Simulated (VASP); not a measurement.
# NbN in VASP: notebook

Runs on NbN. Level: PBE. Tasks: relaxation of the atoms, single point.

All numbers are computed with VASP 6.6.1; they aren't measurements. Logs are shortened: lines on timing, memory, paths and dates and some standing lists are left out, and cuts for length are marked.

**1. The cell of the first run**

The cell holds a slab with vacuum, 8 atoms: a = 3.127 Å, b = 3.127 Å, c = 22.633 Å, α = 90.00°, β = 90.00°, γ = 90.00°.

**2. Relaxation of the atoms, PBE**

INCAR

```
PREC     = Accurate       # precision mode
ENCUT    = 520            # plane-wave cutoff, eV
EDIFF    = 1E-7           # SCF threshold, eV
ISMEAR   = -1             # smearing method
SIGMA    = 0.1            # smearing width, eV
LREAL    = False          # projectors in reciprocal space
LASPH    = True           # aspherical terms in the spheres
NELM     = 120            # most SCF steps
ALGO     = Normal         # electronic algorithm
ISIF     = 2              # what is computed and relaxed
LWAVE    = False          # write WAVECAR
LCHARG   = False          # write CHGCAR
LDIPOL   = True         
IDIPOL   = 3            
DIPOL    = 0.5 0.5 0.500
GGA      = PE             # functional
IBRION   = 2              # ionic algorithm
NSW      = 60             # ionic steps
EDIFFG   = -0.01          # ionic threshold
GGA_COMPAT= False        
NELMIN   = 4            
NELMDL   = -8           
KPAR     = 4
```

KPOINTS

```
Automatic mesh
0
Gamma
  13 13 1
```

POSCAR

```
NbN
1.0
    3.1267856450      0.0000000000      0.0000000000
    0.0000000000      3.1267856450      0.0000000000
    0.0000000000      0.0000000000     22.6329000000
Nb N
4 4
Direct
    0.0000000000      0.0000000000      0.3534674302
    0.5000000000      0.5000000000      0.4511558097
    0.0000000000      0.0000000000      0.5488441897
    0.5000000000      0.5000000000      0.6465325698
    0.5000000000      0.5000000000      0.3534674302
    0.0000000000      0.0000000000      0.4511558097
    0.5000000000      0.5000000000      0.5488441897
    0.0000000000      0.0000000000      0.6465325698
```

Potentials or basis: VASP PAW PBE potentials, release 64 (Nb_sv, N).

Started as:

```
$ cat potpaw_PBE.64/Nb_sv/POTCAR potpaw_PBE.64/N/POTCAR > POTCAR
$ mpirun -np 4 vasp_std > vasp.out
```

OUTCAR:

```text
PREC = Accurate
   ENCUT = 520
   EDIFF = 1E-7
   ISMEAR = -1
   LREAL = False
   LASPH = True
   NELM = 120
   ISIF = 2
   GGA = PE
   IBRION = 2
   NSW = 60
   EDIFFG = -0.01
   NELMIN = 4
   NELMDL = -8

 ion  position               nearest neighbor table
   1  0.000  0.000  0.353-   6 2.21   5 2.21   5 2.21   5 2.21   5 2.21
   2  0.500  0.500  0.451-   5 2.21   6 2.21   6 2.21   6 2.21   6 2.21   7 2.21
   3  0.000  0.000  0.549-   7 2.21   7 2.21   7 2.21   7 2.21   6 2.21   8 2.21
   4  0.500  0.500  0.647-   8 2.21   8 2.21   8 2.21   8 2.21   7 2.21
   5  0.500  0.500  0.353-   2 2.21   1 2.21   1 2.21   1 2.21   1 2.21
   6  0.000  0.000  0.451-   1 2.21   2 2.21   2 2.21   2 2.21   2 2.21   3 2.21
   7  0.500  0.500  0.549-   3 2.21   3 2.21   3 2.21   3 2.21   2 2.21   4 2.21
   8  0.000  0.000  0.647-   4 2.21   4 2.21   4 2.21   4 2.21   3 2.21

  LATTYP: Found a simple tetragonal cell.
 ALAT       =     3.1267856450
 C/A-ratio  =     7.2383919365

  Lattice vectors:

 A1 = (   3.1267856450,   0.0000000000,   0.0000000000)
 A2 = (   0.0000000000,   3.1267856450,   0.0000000000)
 A3 = (   0.0000000000,   0.0000000000,  22.6329000000)

Analysis of symmetry for initial positions (statically):
=====================================================================
 Subroutine PRICEL returns:
 Original cell was already a primitive cell.

 Routine SETGRP: Setting up the symmetry group for a
 simple tetragonal supercell.

 Subroutine GETGRP returns: Found 16 space group operations
 (whereof  8 operations were pure point group operations)
 out of a pool of 16 trial point group operations.

The static configuration has the point symmetry C_4v.
 The point group associated with its full space group is D_4h.

Analysis of symmetry for dynamics (positions and initial velocities):
=====================================================================
 Subroutine PRICEL returns:
 Original cell was already a primitive cell.

 Routine SETGRP: Setting up the symmetry group for a
 simple tetragonal supercell.

 Subroutine GETGRP returns: Found 16 space group operations
 (whereof  8 operations were pure point group operations)
 out of a pool of 16 trial point group operations.

The dynamic configuration has the point symmetry C_4v.
 The point group associated with its full space group is D_4h.

 Subroutine INISYM returns: Found 16 space group operations
 (whereof  8 operations are pure point group operations),
 and found     1 'primitive' translations

----------------------------------------------------------------------------------------

                                     Primitive cell

  volume of cell :     221.2771

  direct lattice vectors                    reciprocal lattice vectors
     3.126785645  0.000000000  0.000000000     0.319817254  0.000000000  0.000000000
     0.000000000  3.126785645  0.000000000     0.000000000  0.319817254  0.000000000
     0.000000000  0.000000000 22.632900000     0.000000000  0.000000000  0.044183467

  length of vectors
     3.126785645  3.126785645 22.632900000     0.319817254  0.319817254  0.044183467

  position of ions in fractional coordinates (direct lattice)
     0.000000000  0.000000000  0.353467430
     0.500000000  0.500000000  0.451155810
     0.000000000  0.000000000  0.548844190
     0.500000000  0.500000000  0.646532570
     0.500000000  0.500000000  0.353467430
     0.000000000  0.000000000  0.451155810
     0.500000000  0.500000000  0.548844190
     0.000000000  0.000000000  0.646532570

  ion indices of the primitive-cell ions
   primitive index   ion index
                 1           1
                 2           2
                 3           3
                 4           4
                 5           5
                 6           6
                 7           7
                 8           8

----------------------------------------------------------------------------------------

 KPOINTS: Automatic mesh

Automatic generation of k-mesh.
 Grid dimensions read from file:
 generate k-points for:   13   13    1

 Generating k-lattice:

  Cartesian coordinates                     Fractional coordinates (reciprocal lattice)
     0.024601327  0.000000000  0.000000000     0.076923077  0.000000000  0.000000000
     0.000000000  0.024601327  0.000000000     0.000000000  0.076923077  0.000000000
     0.000000000  0.000000000  0.044183467     0.000000000  0.000000000  1.000000000

  Length of vectors
     0.024601327  0.024601327  0.044183467

  Shift w.r.t. Gamma in fractional coordinates (k-lattice)
     0.000000000  0.000000000  0.000000000

 Subroutine IBZKPT returns following result:
 ===========================================

 Found     28 irreducible k-points:

 Following reciprocal coordinates:
            Coordinates               Weight
  0.000000  0.000000  0.000000      1.000000
  0.076923  0.000000  0.000000      4.000000
  0.153846  0.000000  0.000000      4.000000
  0.230769  0.000000  0.000000      4.000000
  0.307692  0.000000  0.000000      4.000000
  0.384615  0.000000  0.000000      4.000000
[... 16 lines left out ...]
  0.307692  0.307692  0.000000      4.000000
  0.384615  0.307692  0.000000      8.000000
 [... further k-points ...]
   k-points           NKPTS =     28   k-points in BZ     NKDIM =     28   number of bands    NBANDS=     43
   number of dos      NEDOS =    301   number of ions     NIONS =      8
   total plane-waves  NPLWV =  96768
   dimension x,y,z NGX =    24 NGY =   24 NGZ =  168
   dimension x,y,z NGXF=    48 NGYF=   48 NGZF=  336
   ions per type =               4   4
   NGX,Y,Z   is equivalent  to a cutoff of  12.76, 12.76, 12.34 a.u.
   NGXF,Y,Z  is equivalent  to a cutoff of  25.52, 25.52, 24.68 a.u.
 SYSTEM =  unknown system
   PREC   = accura    normal or accurate (medium, high low for compatibility)
   ISTART =      0    job   : 0-new  1-cont  2-samecut
   ICHARG =      2    charge: 1-file 2-atom 10-const
   ISPIN  =      1    spin polarized calculation?
   LNONCOLLINEAR =      F non collinear calculations
   LSORBIT =      F    spin-orbit coupling
   LASPH  =      T    aspherical Exc in radial PAW
   ENCUT  =  520.0 eV  38.22 Ry    6.18 a.u.   5.81  5.81 42.08*2*pi/ulx,y,z
   NELM   =    120;   NELMIN=  4; NELMDL= -8     # of ELM steps
   EDIFF  = 0.1E-06   stopping-criterion for ELM
   LREAL  =      F    real-space projection
   EDIFFG = -.1E-01   stopping-criterion for IOM
   NSW    =     60    number of steps for IOM
   IBRION =      2    ionic relax: 0-MD 1-quasi-New 2-CG
   NFREE  =      1    steps in history (QN), initial steepest desc. (CG)
   ISIF   =      2    stress and relaxation
   ISYM   =      2    0-nonsym 1-usesym 2-fastsym
   POTIM  = 0.5000    time-step for ionic-motion
   TEBEG  =    0.0;   TEEND  =   0.0 temperature during run
   PSTRESS=    0.0 pullay stress
   NELECT =      72.0000    total number of electrons
   NUPDOWN=      -1.0000    fix difference up-down
   EMIN   =  10.00;   EMAX   =-10.00  energy-range for DOS
   EFERMI =   0.00;   METHOD = LEGACY
   ISMEAR =    -1;   SIGMA  =   0.10  broadening in eV -4-tet -1-fermi 0-gaus
   EFERMI_NEDOS =   21; number of points for ismear=-14 and -15
   IALGO  =     38    algorithm
   IMIX   =      4    mixing-type and parameters
     AMIX     =   0.40;   BMIX     =  1.00
     AMIX_MAG =   1.60;   BMIX_MAG =  1.00
  volume/ion in A,a.u.               =      27.66       186.66
  Fermi-wavevector in a.u.,A,eV,Ry     =   1.126005  2.127840 17.250643  1.267886
  Thomas-Fermi vector in A             =   2.262684
   LORBIT       =      0    0 simple, 1 ext, 2 COOP (PROOUT), +10 PAW based schemes
   GGA     = PE    functional components
   LHFCALC =     F    Hartree Fock is set to
   AEXX    =    0.0000 exact exchange contribution
   IVDW    =     0    specifies the selected vdW correction
   LEPSILON=     F    determine dielectric tensor
   LRPA    =     F    only Hartree local field effects (RPA)
 conjugate gradient relaxation of ions
 non-spin polarized calculation
  energy-cutoff  :      520.00
  volume of cell :      221.28
 maximum number of plane-waves:      6018
 NGX is ok and might be reduce to    24
   NGX = 11   NGY = 11   NGZ = 85

 dipolmoment           0.000000      0.000000     -0.000000 electrons x Angstroem

--------------------------------------- Ionic step        1  -------------------------------------------

 number of electron      72.0000001 magnetization

 Free energy of the ion-electron system (eV)
  ---------------------------------------------------
  ext. energy  EPLUGINS =         0.00000000
  ---------------------------------------------------
  free energy    TOTEN  =       -80.35769125 eV

  energy without entropy =      -80.20461107  energy(sigma->0) =      -80.28115116

------------------------ aborting loop because EDIFF is reached ----------------------------------------

  FORCE on cell =-STRESS in cart. coord.  units (eV):
  Direction    XX          YY          ZZ          XY          YZ          ZX
  --------------------------------------------------------------------------------------
  -------------------------------------------------------------------------------------
  Total       -7.3204233     -7.3204233     -3.1285881      0.0000000      0.0000000      0.0000000
  in kB      -53.0042085    -53.0042085    -22.6528346      0.0000000      0.0000000      0.0000000
  external PRESSURE =     -42.8870839 kB  Pullay stress =       0.0000000 kB
[... 107 lines left out ...]
  FREE ENERGIE OF THE ION-ELECTRON SYSTEM (eV)
  ---------------------------------------------------
  free  energy   TOTEN  =       -80.9329705369 eV

  energy  without entropy=      -80.7996692708  energy(sigma->0) =      -80.86631990

[... ionic steps 4 to 12 ...]

--------------------------------------- Ionic step       13  -------------------------------------------

 number of electron      71.9999999 magnetization

------------------------ aborting loop because EDIFF is reached ----------------------------------------

  FORCE on cell =-STRESS in cart. coord.  units (eV):
  Direction    XX          YY          ZZ          XY          YZ          ZX
  --------------------------------------------------------------------------------------
  -------------------------------------------------------------------------------------
  Total       -8.9064493     -8.9064493     -0.1899514      0.0000000      0.0000000      0.0000000
  in kB      -64.4879779    -64.4879779     -1.3753605      0.0000000      0.0000000      0.0000000
  external PRESSURE =     -43.4504388 kB  Pullay stress =       0.0000000 kB
[... 69 lines left out ...]
  energy  without entropy=      -80.9773248821  energy(sigma->0) =      -81.04623426

--------------------------------------- Ionic step       15  -------------------------------------------

 number of electron      71.9999999 magnetization

 dipolmoment           0.000000      0.000000      0.000000 electrons x Angstroem

 Free energy of the ion-electron system (eV)
  ---------------------------------------------------
  ext. energy  EPLUGINS =         0.00000000
  ---------------------------------------------------
  free energy    TOTEN  =       -81.11519561 eV

  energy without entropy =      -80.97732678  energy(sigma->0) =      -81.04626120

 E-fermi :   3.2938     XC(G=0):  -5.9901

 val. band max:        3.2915194835   @ k =   0.0000   0.0000   0.0000
 cond. band min:       3.3604630741   @ k =   0.4615   0.1538   0.0000
 fundamental gap:      0.0689435907
 Fermi energy:         3.2938099880

 k-point     1 :       0.0000    0.0000    0.0000
  band No.  band energies     occupation
      1     -52.8733      2.00000
      2     -52.8528      2.00000
      3     -52.7174      2.00000
      4     -52.6947      2.00000
      5     -29.2584      2.00000
      6     -29.1597      2.00000
[... 1093 lines left out ...]
     42       5.5593      0.00000
     43       5.7893      0.00000

 [... further k-points ...]

------------------------ aborting loop because EDIFF is reached ----------------------------------------

 vacuum level on the upper side and lower side of the slab       (xc-potential included)        -0.016        -0.016

  FORCE on cell =-STRESS in cart. coord.  units (eV):
  Direction    XX          YY          ZZ          XY          YZ          ZX
  --------------------------------------------------------------------------------------
  -------------------------------------------------------------------------------------
  Total       -8.8842535     -8.8842535     -0.0592889      0.0000000      0.0000000     -0.0000000
  in kB      -64.3272669    -64.3272669     -0.4292869      0.0000000      0.0000000     -0.0000000
  external PRESSURE =     -43.0279402 kB  Pullay stress =       0.0000000 kB

 VOLUME and BASIS-vectors are now :
 -----------------------------------------------------------------------------
  energy-cutoff  :      520.00
  volume of cell :      221.28
      direct lattice vectors                 reciprocal lattice vectors
     3.126785645  0.000000000  0.000000000     0.319817254  0.000000000  0.000000000
     0.000000000  3.126785645  0.000000000     0.000000000  0.319817254  0.000000000
     0.000000000  0.000000000 22.632900000     0.000000000  0.000000000  0.044183467
[... 14 lines left out ...]
  FREE ENERGIE OF THE ION-ELECTRON SYSTEM (eV)
  ---------------------------------------------------
  free  energy   TOTEN  =       -81.1151956107 eV

  energy  without entropy=      -80.9773267805  energy(sigma->0) =      -81.04626120

 reached required accuracy - stopping structural energy minimisation

 vacuum level on the upper side and lower side of the slab         6.484         6.484
```

It took 26 min on 4 MPI ranks of Oxide Virtual Turin-like, shared host; peak memory 0.42 GiB.

Results:

```yaml
Free_energy: -81.1152 eV
Energy_gained_by_relaxing: 94.7 meV/atom
Ionic_steps: 15
Largest_force_after_relaxing: 0.004 eV/Å
Band_gap_on_the_k_mesh: zero (bands 36 and 37 overlap by 2.30 eV)
```

Forces in eV/Å, atoms in the order of the input:
```
Nb   0.000  0.000  0.000
Nb   0.000  0.000  0.000
Nb   0.000  0.000  0.000
Nb   0.000  0.000  0.000
N    0.000  0.000 -0.004
N    0.000  0.000 -0.002
N    0.000  0.000  0.002
N    0.000  0.000  0.004
```

Step by step:
```
step  energy change (eV)  largest force (eV/Å)  pressure (GPa)
   1              0.0000                2.4097           -4.29
   2             -0.5667                0.7883           -2.96
   3             -0.5753                0.9927           -2.66
   4             -0.6892                0.6295           -3.14
   5             -0.7349                0.3190           -3.58
   6             -0.7491                0.2319           -3.92
   7             -0.7492                0.2263           -3.95
   8             -0.7546                0.1191           -3.91
   9             -0.7546                0.1199           -3.91
  10             -0.7563                0.0658           -4.04
  11             -0.7573                0.0514           -4.26
  12             -0.7573                0.0508           -4.25
  13             -0.7574                0.0348           -4.35
  14             -0.7575                0.0214           -4.31
  15             -0.7575                0.0042           -4.30
```

Final structure:
```xyz
8
Lattice="3.1268 0.0000 0.0000 0.0000 3.1268 0.0000 0.0000 0.0000 22.6329" Properties=species:S:1:pos:R:3 pbc="T T T"
Nb    0.0000    3.1268    8.1339
Nb    1.5634    1.5634   10.0936
Nb    0.0000    0.0000   12.5393
Nb    1.5634    1.5634   14.4990
N     1.5634    1.5634    7.8120
N     0.0000    0.0000   10.2540
N     1.5634    1.5634   12.3789
N     0.0000    3.1268   14.8209
```

Caveat: the highest band is partly filled, so the run has too few bands.

[end of part 1 of 2]

The gap in the log of VASP goes by the Fermi energy; the results here count the filled bands.